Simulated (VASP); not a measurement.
# A VASP 6.6.1 single-point calculation on TiO2

INCAR

```
IBRION = -1
AMIX = 1.5
NSW = 0
IMIX = 1
PREC = Accurate
GGA = PE
SIGMA = 0.02
NELM = 68
ENCUT = 520
ISIF = 2
NBANDS = 33
BMIX = 0.0001
LWAVE = .FALSE.
LASPH = .TRUE.
ISMEAR = -1
LCHARG = .FALSE.
LREAL = .FALSE.
EDIFF = 1E-7
```

KPOINTS

```
KPOINTS created by Atomic Simulation Environment
0
Gamma
6 6 8
0 0 0
```

POSCAR

```
Ti O
 1.0000000000000000
     4.4589478892000001    0.0000000000000000    0.0000000000000000
     0.0000000000000000    4.4589478892000001    0.0000000000000000
     0.0000000000000000    0.0000000000000000    2.8648865286000000
 Ti  O
   2   4
Cartesian
 -0.0000000000000000 -0.0000000000000000  0.0000000000000000
  2.2294739446000000  2.2294739446000000  1.4324432643000000
  1.3458779828950389  1.3458779828950389  0.0000000000000000
  0.8835959617049615  3.5753519274950389  1.4324432643000000
  3.5753519274950389  0.8835959617049615  1.4324432643000000
  3.1130699063049612  3.1130699063049612  0.0000000000000000
```

The recommended PBE PAW datasets give the neutral cell 48 valence electrons.

Command

```
mpirun -np 1 vasp_std
```

OSZICAR

```
N       E                     dE             d eps       ncg     rms          rms(c)
DAV:   1     0.666183815529E+03    0.66618E+03   -0.24317E+04  3300   0.175E+03
DAV:   2     0.297350171251E+02   -0.63645E+03   -0.58665E+03  3535   0.523E+02
DAV:   3    -0.646287604523E+02   -0.94364E+02   -0.91912E+02  4465   0.193E+02
DAV:   4    -0.695392636571E+02   -0.49105E+01   -0.48992E+01  4734   0.413E+01
DAV:   5    -0.697011646687E+02   -0.16190E+00   -0.16188E+00  4334   0.642E+00    0.351E+01
DAV:   6    -0.497929817625E+03   -0.42823E+03   -0.13079E+03  4220   0.392E+02    0.175E+02
DAV:   7    -0.563004497020E+04   -0.51321E+04   -0.52028E+04  4791   0.191E+03    0.322E+02
DAV:   8    -0.138961713156E+05   -0.82661E+04   -0.13248E+05  5465   0.112E+03    0.857E+02
```

Standard output (part)

```
POSCAR found type information on POSCAR TiO
 POSCAR found :  2 types and       6 ions
 LDA part: xc-table for (Slater+PW92), standard interpolation
 POSCAR, INCAR and KPOINTS ok, starting setup
 WAVECAR not read
 entering main loop
|     EEEEEEE  RRRRRR   RRRRRR   OOOOOOO  RRRRRR      ###     ###     ###     |
|     E        R     R  R     R  O     O  R     R     ###     ###     ###     |
|     E        R     R  R     R  O     O  R     R     ###     ###     ###     |
|     EEEEE    RRRRRR   RRRRRR   O     O  RRRRRR       #       #       #      |
|     E        R    R   R    R   O     O  R    R      ###     ###     ###     |
|     EEEEEEE  R     R  R     R  OOOOOOO  R     R     ###     ###     ###     |
|     ERROR FEXCP: supplied Exchange-correletion table                        |
|      is too small, maximal index : 4642                                     |
|       ---->  I REFUSE TO CONTINUE WITH THIS SICK JOB ... BYE!!! <----       |
```

VASP stopped with an error.

The fault: mixing far too strong.

The run took about 52 s on one core of a shared host (Intel Xeon Platinum 8488C) and held 0.21 GiB at most.
